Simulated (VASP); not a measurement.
# Cr(100), strained in VASP

Wanted: how Cr(100), strained relaxes, and what it costs to take an electron out.

Main program and level: VASP 6.6.1; PBEsol, spin-polarised from a ferromagnetic start; plane waves and PAW (Cr).

## Step 1: The starting structure

The cell holds 10 atoms: 10 Cr. Its edges and angles: a = 3.905 Å, b = 3.905 Å, c = 23.957 Å, α = 90.0°, β = 90.0°, γ = 90.0°. Vacuum lies along c.

Structure file:

```cif
data_structure
_symmetry_space_group_name_H-M 'P 1'
_symmetry_Int_Tables_number 1
_cell_length_a 3.9050
_cell_length_b 3.9050
_cell_length_c 23.9573
_cell_angle_alpha 90.000
_cell_angle_beta 90.000
_cell_angle_gamma 90.000
_cell_volume 365.33
loop_
_atom_site_label
_atom_site_type_symbol
_atom_site_fract_x
_atom_site_fract_y
_atom_site_fract_z
_atom_site_occupancy
Cr1 Cr 0.00000 0.00000 0.37567 1
Cr2 Cr 0.50000 0.50000 0.37567 1
Cr3 Cr 0.00000 0.50000 0.43783 1
Cr4 Cr 0.50000 0.00000 0.43783 1
Cr5 Cr 0.00000 0.00000 0.50000 1
Cr6 Cr 0.50000 0.50000 0.50000 1
Cr7 Cr 0.00000 0.50000 0.56217 1
Cr8 Cr 0.50000 0.00000 0.56217 1
Cr9 Cr 0.00000 0.00000 0.62433 1
Cr10 Cr 0.50000 0.50000 0.62433 1
```

## Step 2: Surface relaxation

All atoms relax at the fixed cell.

Contents of INCAR:

```
SYSTEM = Cr
PREC = Normal
ENCUT = 300
EDIFF = 1E-05
NELM = 120
ISMEAR = -1
SIGMA = 0.1
LREAL = .FALSE.
ALGO = Fast
GGA = PS
NBANDS = 63
ISPIN = 2
MAGMOM = 3 3 3 3 3 3 3 3 3 3
LASPH = .TRUE.
LMAXMIX = 4
LORBIT = 11
LWAVE = .FALSE.
LCHARG = .FALSE.
KPAR = 4
IBRION = 2
NSW = 40
ISIF = 2
EDIFFG = -0.03
POTIM = 0.4
MAXMIX = 40
IDIPOL = 3
LDIPOL = .TRUE.
DIPOL = 0.5 0.5 0.5
```

Contents of POSCAR:

```
Cr
1.0
    3.9050000000      0.0000000000      0.0000000000
    0.0000000000      3.9050000000      0.0000000000
    0.0000000000      0.0000000000     23.9573297706
Cr
10
Direct
    0.0000000000      0.0000000000      0.3756679098
    0.5000000000      0.5000000000      0.3756679098
    0.0000000000      0.5000000000      0.4378339549
    0.5000000000      0.0000000000      0.4378339549
    0.0000000000      0.0000000000      0.5000000000
    0.5000000000      0.5000000000      0.5000000000
    0.0000000000      0.5000000000      0.5621660451
    0.5000000000      0.0000000000      0.5621660451
    0.0000000000      0.0000000000      0.6243320902
    0.5000000000      0.5000000000      0.6243320902
```

Contents of KPOINTS:

```
Automatic mesh
0
Gamma
10 10 1
0 0 0
```

Potentials, in the order of the species: Cr (PBE family, release 64).

The run is started by

```bash
mpirun -np 4 vasp_std
```

Log:

```text
[banner, memory and clock lines left out]
running    4 mpi-ranks, on    1 nodes
 distrk:  each k-point on    1 cores,    4 groups
 distr:  one band on    1 cores,    1 groups

 POSCAR found type information on POSCAR Cr
 POSCAR found :  1 types and      10 ions
|                                                                             |
|               ----> ADVICE to this user running VASP <----                  |
|                                                                             |
|     You enforced a specific xc type in the INCAR file but a different       |
|     [... a line on the potential file left out ...]
|     I HOPE YOU KNOW WHAT YOU ARE DOING!                                     |
|                                                                             |

 LDA part: xc-table for (Slater+PW92), standard interpolation
 POSCAR, INCAR and KPOINTS ok, starting setup
 FFT: planning ... GRIDC
 FFT: planning ... GRID_SOFT
 FFT: planning ... GRID
 WAVECAR not read
 entering main loop
       N       E                     dE             d eps       ncg     rms          rms(c)
DAV:   1     0.412690147567E+03    0.41269E+03   -0.16228E+04  5292   0.599E+02
DAV:   2    -0.716684555875E+02   -0.48436E+03   -0.43193E+03  5306   0.204E+02
DAV:   3    -0.103812275798E+03   -0.32144E+02   -0.28778E+02  5809   0.763E+01
DAV:   4    -0.105017014396E+03   -0.12047E+01   -0.11809E+01  5651   0.179E+01
DAV:   5    -0.105049658618E+03   -0.32644E-01   -0.32604E-01  6730   0.241E+00    0.464E+01
RMM:   6    -0.217403963907E+03   -0.11235E+03   -0.26614E+02  5706   0.929E+01    0.108E+02
RMM:   7    -0.675629052825E+02    0.14984E+03   -0.38727E+01  5308   0.392E+01    0.220E+01
RMM:   8    -0.791271920651E+02   -0.11564E+02   -0.99339E+00  5321   0.124E+01    0.244E+01
RMM:   9    -0.757679444943E+02    0.33592E+01   -0.35536E+00  5322   0.116E+01    0.225E+01
RMM:  10    -0.752352714492E+02    0.53267E+00   -0.18444E+00  5320   0.755E+00    0.184E+01
RMM:  11    -0.756710819232E+02   -0.43581E+00   -0.11726E+00  5323   0.583E+00    0.134E+01
RMM:  12    -0.753171692299E+02    0.35391E+00   -0.12666E+00  5335   0.498E+00    0.830E+00
RMM:  13    -0.753292710708E+02   -0.12102E-01   -0.68842E-01  5339   0.335E+00    0.860E+00
RMM:  14    -0.758475477346E+02   -0.51828E+00   -0.32468E-01  5334   0.184E+00    0.901E+00
RMM:  15    -0.764620884463E+02   -0.61454E+00   -0.29646E-01  5415   0.258E+00    0.668E+00
RMM:  16    -0.793666045048E+02   -0.29045E+01   -0.70158E-01  5604   0.383E+00    0.492E+00
RMM:  17    -0.835498178448E+02   -0.41832E+01   -0.63990E-01  5694   0.260E+00    0.429E+00
RMM:  18    -0.866484391481E+02   -0.30986E+01   -0.60980E-01  5662   0.214E+00    0.335E+00
RMM:  19    -0.911658363153E+02   -0.45174E+01   -0.19474E+00  6285   0.353E+00    0.287E+00
RMM:  20    -0.935089306325E+02   -0.23431E+01   -0.14208E+00  5932   0.215E+00    0.176E+00
RMM:  21    -0.939354788199E+02   -0.42655E+00   -0.46502E-01  5747   0.129E+00    0.119E+00
RMM:  22    -0.939586245088E+02   -0.23146E-01   -0.92332E-02  5550   0.683E-01    0.822E-01
RMM:  23    -0.942790168201E+02   -0.32039E+00   -0.28168E-01  5851   0.108E+00    0.569E-01
RMM:  24    -0.943445000346E+02   -0.65483E-01   -0.56613E-02  5571   0.559E-01    0.436E-01
RMM:  25    -0.944357543061E+02   -0.91254E-01   -0.57693E-02  5682   0.512E-01    0.241E-01
RMM:  26    -0.945030360408E+02   -0.67282E-01   -0.13477E-02  5465   0.326E-01    0.187E-01
RMM:  27    -0.945771510136E+02   -0.74115E-01   -0.36912E-02  5685   0.276E-01    0.128E-01
RMM:  28    -0.946664566810E+02   -0.89306E-01   -0.14869E-02  5610   0.196E-01    0.981E-02
RMM:  29    -0.947029455481E+02   -0.36489E-01   -0.36611E-03  5583   0.143E-01    0.101E-01
RMM:  30    -0.947187327452E+02   -0.15787E-01   -0.44713E-04  5370   0.635E-02    0.737E-02
RMM:  31    -0.947222118823E+02   -0.34791E-02   -0.13991E-04  5147   0.411E-02    0.452E-02
RMM:  32    -0.947228225625E+02   -0.61068E-03   -0.69793E-05  4740   0.196E-02    0.257E-02
RMM:  33    -0.947229800986E+02   -0.15754E-03   -0.26872E-05  4064   0.121E-02    0.155E-02
RMM:  34    -0.947231611589E+02   -0.18106E-03   -0.26182E-05  4034   0.109E-02    0.391E-03
RMM:  35    -0.947232668839E+02   -0.10573E-03   -0.10820E-05  3818   0.754E-03    0.787E-03
RMM:  36    -0.947233062457E+02   -0.39362E-04   -0.45973E-06  3646   0.639E-03    0.750E-03
RMM:  37    -0.947233232066E+02   -0.16961E-04   -0.25236E-06  3337   0.430E-03    0.654E-03
RMM:  38    -0.947233334144E+02   -0.10208E-04   -0.79956E-07  2535   0.232E-03    0.404E-03
RMM:  39    -0.947233367983E+02   -0.33839E-05   -0.62618E-07  2452   0.220E-03
   1 F= -.94723337E+02 E0= -.94559124E+02  d E =-.947233E+02  mag=     7.9998
 curvature:   0.00 expect dE= 0.000E+00 dE for cont linesearch  0.000E+00
 trial: gam= 0.00000 g(F)=  0.142E+00 g(S)=  0.000E+00 ort = 0.000E+00 (trialstep = 0.100E+01)
 search vector abs. value=  0.142E+00
 bond charge predicted
       N       E                     dE             d eps       ncg     rms          rms(c)
DAV:   1    -0.947818344621E+02   -0.58501E-01   -0.10846E+01  5556   0.851E+00    0.247E+00
RMM:   2    -0.947744154408E+02    0.74190E-02   -0.23599E-01  5311   0.294E+00    0.221E+00
RMM:   3    -0.948266354642E+02   -0.52220E-01   -0.63203E-02  5538   0.102E+00    0.127E+00
RMM:   4    -0.948467417282E+02   -0.20106E-01   -0.14240E-02  5602   0.465E-01    0.885E-01
RMM:   5    -0.948498192663E+02   -0.30775E-02   -0.58333E-03  5313   0.334E-01    0.522E-01
RMM:   6    -0.948524904820E+02   -0.26712E-02   -0.27772E-03  5349   0.200E-01    0.202E-01
RMM:   7    -0.948535523108E+02   -0.10618E-02   -0.12609E-03  5437   0.109E-01    0.735E-02
RMM:   8    -0.948537166778E+02   -0.16437E-03   -0.57649E-04  5359   0.727E-02    0.373E-02
RMM:   9    -0.948537425003E+02   -0.25822E-04   -0.11775E-04  5233   0.495E-02    0.156E-02
RMM:  10    -0.948538324032E+02   -0.89903E-04   -0.45659E-05  4670   0.213E-02    0.971E-03
RMM:  11    -0.948538878887E+02   -0.55486E-04   -0.12250E-05  3773   0.159E-02    0.524E-03
RMM:  12    -0.948538992777E+02   -0.11389E-04   -0.48298E-06  3497   0.776E-03    0.387E-03
RMM:  13    -0.948539099659E+02   -0.10688E-04   -0.13427E-06  3227   0.575E-03    0.228E-03
RMM:  14    -0.948539215224E+02   -0.11557E-04   -0.99220E-07  3107   0.389E-03    0.124E-03
RMM:  15    -0.948539263645E+02   -0.48421E-05   -0.42984E-07  2602   0.249E-03
   2 F= -.94853926E+02 E0= -.94693129E+02  d E =-.130590E+00  mag=     7.7063
[...]
3 F= -.95065005E+02 E0= -.94913098E+02  d E =-.341668E+00  mag=     6.7644
[...]
4 F= -.95067261E+02 E0= -.94916160E+02  d E =-.343924E+00  mag=     6.6218
[...]
5 F= -.95145759E+02 E0= -.94995760E+02  d E =-.784983E-01  mag=     6.5529
[...]
6 F= -.95168377E+02 E0= -.95018672E+02  d E =-.101116E+00  mag=     6.4971
 curvature:  -2.45 expect dE=-0.947E-02 dE for cont linesearch -0.269E-05
 trial: gam=-0.08835 g(F)=  0.387E-02 g(S)=  0.000E+00 ort = 0.316E-03 (trialstep = 0.196E+01)
 search vector abs. value=  0.453E-02
 bond charge predicted
       N       E                     dE             d eps       ncg     rms          rms(c)
DAV:   1    -0.951663946328E+02    0.19740E-02   -0.13055E+00  5320   0.307E+00    0.662E-01
RMM:   2    -0.951678428792E+02   -0.14482E-02   -0.20915E-02  5301   0.975E-01    0.114E-01
RMM:   3    -0.951716602622E+02   -0.38174E-02   -0.51797E-03  5429   0.284E-01    0.827E-02
RMM:   4    -0.951718834055E+02   -0.22314E-03   -0.96349E-04  5740   0.147E-01    0.396E-02
RMM:   5    -0.951719848835E+02   -0.10148E-03   -0.26764E-04  5360   0.548E-02    0.205E-02
RMM:   6    -0.951719853247E+02   -0.44119E-06   -0.48221E-05  4789   0.302E-02
   7 F= -.95171985E+02 E0= -.95022161E+02  d E =-.360824E-02  mag=     6.6257
 trial-energy change:   -0.003608  1 .order   -0.003625   -0.007551    0.000302
 step:   1.8881(harm=  1.8881)  dis= 0.01172  next Energy=   -95.172007 (dE=-0.363E-02)
 reached required accuracy - stopping structural energy minimisation
```

It took 6.3 min on 4 MPI ranks of AMD EPYC 9R45, shared host; peak memory 1.6 GiB; 23 min of CPU time.

The logs omit lines about the potential files and the build; timing stands in the text.

Parts of OUTCAR (step 2):

```text
ion  position               nearest neighbor table
   1  0.000  0.000  0.376-   3 2.46   4 2.46   3 2.46   4 2.46   2 2.76   2 2.76   2 2.76   2 2.76
                             5 2.98
   2  0.500  0.500  0.376-   3 2.46   4 2.46   4 2.46   3 2.46   1 2.76   1 2.76   1 2.76   1 2.76
                             6 2.98
   3  0.000  0.500  0.438-   1 2.46   2 2.46   5 2.46   6 2.46   1 2.46   5 2.46   2 2.46   6 2.46
                             4 2.76   4 2.76   4 2.76   4 2.76   7 2.98
   4  0.500  0.000  0.438-   1 2.46   2 2.46   5 2.46   6 2.46   2 2.46   6 2.46   1 2.46   5 2.46
                             3 2.76   3 2.76   3 2.76   3 2.76   8 2.98
   5  0.000  0.000  0.500-   3 2.46   4 2.46   7 2.46   8 2.46   3 2.46   7 2.46   4 2.46   8 2.46
                             6 2.76   6 2.76   6 2.76   6 2.76   9 2.98   1 2.98
   6  0.500  0.500  0.500-   3 2.46   4 2.46   7 2.46   8 2.46   4 2.46   8 2.46   3 2.46   7 2.46
                             5 2.76   5 2.76   5 2.76   5 2.76  10 2.98   2 2.98
   7  0.000  0.500  0.562-   5 2.46   6 2.46   9 2.46  10 2.46   5 2.46   9 2.46   6 2.46  10 2.46
                             8 2.76   8 2.76   8 2.76   8 2.76   3 2.98
   8  0.500  0.000  0.562-   5 2.46   6 2.46   9 2.46  10 2.46   6 2.46  10 2.46   5 2.46   9 2.46
                             7 2.76   7 2.76   7 2.76   7 2.76   4 2.98
   9  0.000  0.000  0.624-   7 2.46   8 2.46   7 2.46   8 2.46  10 2.76  10 2.76  10 2.76  10 2.76
                             5 2.98
  10  0.500  0.500  0.624-   7 2.46   8 2.46   8 2.46   7 2.46   9 2.76   9 2.76   9 2.76   9 2.76
                             6 2.98

  LATTYP: Found a simple tetragonal cell.
 ALAT       =     3.9050000000
 C/A-ratio  =     6.1350396340

 Subroutine GETGRP returns: Found 16 space group operations
 (whereof 16 operations were pure point group operations)

The static configuration has the point symmetry D_4h.

 Found     21 irreducible k-points:

   k-points           NKPTS =     21   k-points in BZ     NKDIM =     21   number of bands    NBANDS=     63

   dimension x,y,z NGX =    18 NGY =   18 NGZ =  108
   dimension x,y,z NGXF=    36 NGYF=   36 NGZF=  216

   ENCUT  =  300.0 eV  22.05 Ry    4.70 a.u.   5.51  5.51 33.83*2*pi/ulx,y,z

   NELECT =      60.0000    total number of electrons

 k-points in reciprocal lattice and weights: Automatic mesh
   0.00000000  0.00000000  0.00000000       0.010
   0.10000000  0.00000000  0.00000000       0.040
   0.20000000  0.00000000  0.00000000       0.040
   0.30000000  0.00000000  0.00000000       0.040
   0.40000000  0.00000000  0.00000000       0.040
   0.50000000  0.00000000  0.00000000       0.020
   0.10000000  0.10000000  0.00000000       0.040
   0.20000000  0.10000000  0.00000000       0.080
   0.30000000  0.10000000  0.00000000       0.080
[...]
0.50000000  0.40000000  0.00000000       0.040
   0.50000000  0.50000000  0.00000000       0.010

 dipolmoment           0.000000      0.000000     -0.000000 electrons x Angstroem

 average (electrostatic) potential at core
       1 -48.6582       2 -48.6582       3 -48.7379       4 -48.7379       5 -48.8195
       6 -48.8195       7 -48.7379       8 -48.7379       9 -48.6582      10 -48.6582

 E-fermi :  -0.1605

 spin component 1
 k-point     1 :       0.0000    0.0000    0.0000
  band No.  band energies     occupation
    ...
     28      -0.8697      0.99917
     29      -0.8549      0.99904
     30      -0.8549      0.99904
     31      -0.4920      0.96494
     32      -0.4583      0.95156
     33       0.2710      0.01318
     34       0.3086      0.00909
     35       0.3967      0.00379
     36       0.6314      0.00036
     37       0.7946      0.00007
    ...

 k-point     2 :       0.1000    0.0000    0.0000
  band No.  band energies     occupation
    ...
     28      -0.9846      0.99974
     29      -0.7726      0.99781
     30      -0.7251      0.99648
     31      -0.3234      0.83595
     32      -0.2316      0.67062
     33      -0.0069      0.17702
     34       0.2792      0.01216
     35       0.3254      0.00770
     36       0.4256      0.00284
     37       0.6359      0.00035
    ...

 k-point     3 :       0.2000    0.0000    0.0000
  band No.  band energies     occupation
    ...
     28      -0.9671      0.99969
     29      -0.8515      0.99900
     30      -0.4528      0.94894
     31      -0.2081      0.61681
     32      -0.1813      0.55166
     33      -0.1503      0.47436
     34      -0.0710      0.28997
     35      -0.0210      0.19853
     36       0.1333      0.05029
     37       0.1551      0.04086
    ...

 k-point     4 :       0.3000    0.0000    0.0000
  band No.  band energies     occupation
    ...
     30      -0.6743      0.99416
     31      -0.6674      0.99375
     32      -0.6015      0.98799
     33      -0.4483      0.94674
     34      -0.2025      0.60342
     35      -0.1156      0.38962
     36      -0.0762      0.30094
     37       0.4571      0.00207
     38       0.4991      0.00136
     39       0.5027      0.00132
    ...

 k-point     5 :       0.4000    0.0000    0.0000
  band No.  band energies     occupation
    ...
     30      -1.0508      0.99986
     31      -0.9505      0.99963
     32      -0.8145      0.99856
     33      -0.7331      0.99675
     34      -0.6863      0.99482
     35      -0.0812      0.31142
     36       0.2033      0.02562
     37       0.2282      0.02009
     38       0.3799      0.00448
     39       0.8472      0.00004
    ...

 k-point     6 :       0.5000    0.0000    0.0000
  band No.  band energies     occupation
    ...
     30      -1.2435      0.99998
     31      -0.8954      0.99936
     32      -0.8954      0.99936
     33      -0.8635      0.99912
     34      -0.8635      0.99912
     35       0.0174      0.14437
     36       0.0174      0.14437
     37       0.3330      0.00713
     38       0.3330      0.00713
     39       1.1311      0.00000
    ...

  Total        3.9906526      3.9906526     -0.0851419      0.0000000     -0.0000000      0.0000000
  in kB       17.5014493     17.5014493     -0.3733994      0.0000000     -0.0000000      0.0000000
  external PRESSURE =      11.5431664 kB  Pullay stress =       0.0000000 kB

  energy-cutoff  :      300.00
  volume of cell :      365.33
      direct lattice vectors                 reciprocal lattice vectors
     3.905000000  0.000000000  0.000000000     0.256081946  0.000000000  0.000000000
     0.000000000  3.905000000  0.000000000     0.000000000  0.256081946  0.000000000
     0.000000000  0.000000000 23.957329771     0.000000000  0.000000000  0.041740879

 POSITION                                       TOTAL-FORCE (eV/Angst)
 -----------------------------------------------------------------------------------
      3.90500      0.00000      9.21118         0.000000     -0.000000      0.003471
      1.95250      1.95250      9.21118         0.000000      0.000000      0.003471
      3.90500      1.95250     10.53633        -0.000000      0.000000     -0.007432
      1.95250      0.00000     10.53633        -0.000000      0.000000     -0.007432
      0.00000      0.00000     11.97866         0.000000      0.000000     -0.000000
      1.95250      1.95250     11.97866         0.000000      0.000000     -0.000000
      0.00000      1.95250     13.42100         0.000000     -0.000000      0.007432
      1.95250      0.00000     13.42100         0.000000     -0.000000      0.007432
      0.00000      0.00000     14.74615        -0.000000     -0.000000     -0.003471
      1.95250      1.95250     14.74615         0.000000      0.000000     -0.003471
 -----------------------------------------------------------------------------------
    total drift:                                0.000000      0.000000     -0.000000

  FREE ENERGIE OF THE ION-ELECTRON SYSTEM (eV)
  ---------------------------------------------------
  free  energy   TOTEN  =       -95.1719853247 eV

  energy  without entropy=      -94.8723361026  energy(sigma->0) =      -95.02216071

 reached required accuracy - stopping structural energy minimisation

 vacuum level on the upper side and lower side of the slab         3.732         3.732

 total charge
# of ion       s       p       d       tot
------------------------------------------
    1        0.542   0.492   4.418   5.451
    2        0.542   0.492   4.418   5.451
    3        0.607   0.776   4.582   5.966
    4        0.607   0.776   4.582   5.966
    5        0.586   0.769   4.528   5.883
    6        0.586   0.769   4.528   5.883
    7        0.607   0.776   4.582   5.966
    8        0.607   0.776   4.582   5.966
    9        0.542   0.492   4.418   5.451
   10        0.542   0.492   4.418   5.451
--------------------------------------------------
tot          5.769   6.610  45.055  57.434

 magnetization (x)
# of ion       s       p       d       tot
------------------------------------------
    1        0.023   0.030   1.935   1.988
    2        0.023   0.030   1.935   1.988
    3       -0.014  -0.004  -0.865  -0.883
    4       -0.014  -0.004  -0.865  -0.883
    5        0.006  -0.014   0.752   0.744
    6        0.006  -0.014   0.752   0.744
    7       -0.014  -0.004  -0.865  -0.883
    8       -0.014  -0.004  -0.865  -0.883
    9        0.023   0.030   1.935   1.988
   10        0.023   0.030   1.935   1.988
--------------------------------------------------
tot          0.050   0.076   5.783   5.910

[... 6 further parts left out ...]
```

The magnetic state follows from one typed start and may not be the lowest. The PAW data sets were made with PBE, which is usual practice but a small mismatch for other functionals. The data set Cr keeps the semicore shell frozen, which is cheaper and a little less accurate. The run keeps the 16 symmetry operations of its start, so it cannot find a distortion of lower symmetry.

(Continued in part 2 of 5.)

[Lines on the potential files, build, host, timing and source positions are cut from VASP's logs without a mark.]

[Logs are printed without paths, hosts, clocks, repeated set-up lines and the standing remarks that a program may print on its own settings, such as how far it seeks lower states.]

[Hosts, paths, dates, database ids (printed as entryN), source tags and the programs' standing remarks are cut or masked in the printed files.]

[In band tables of VASP the shares of atoms and orbitals are scaled to a sum of 1 inside the atoms' spheres.]

[Runs that stopped without an error message from VASP are left out.]
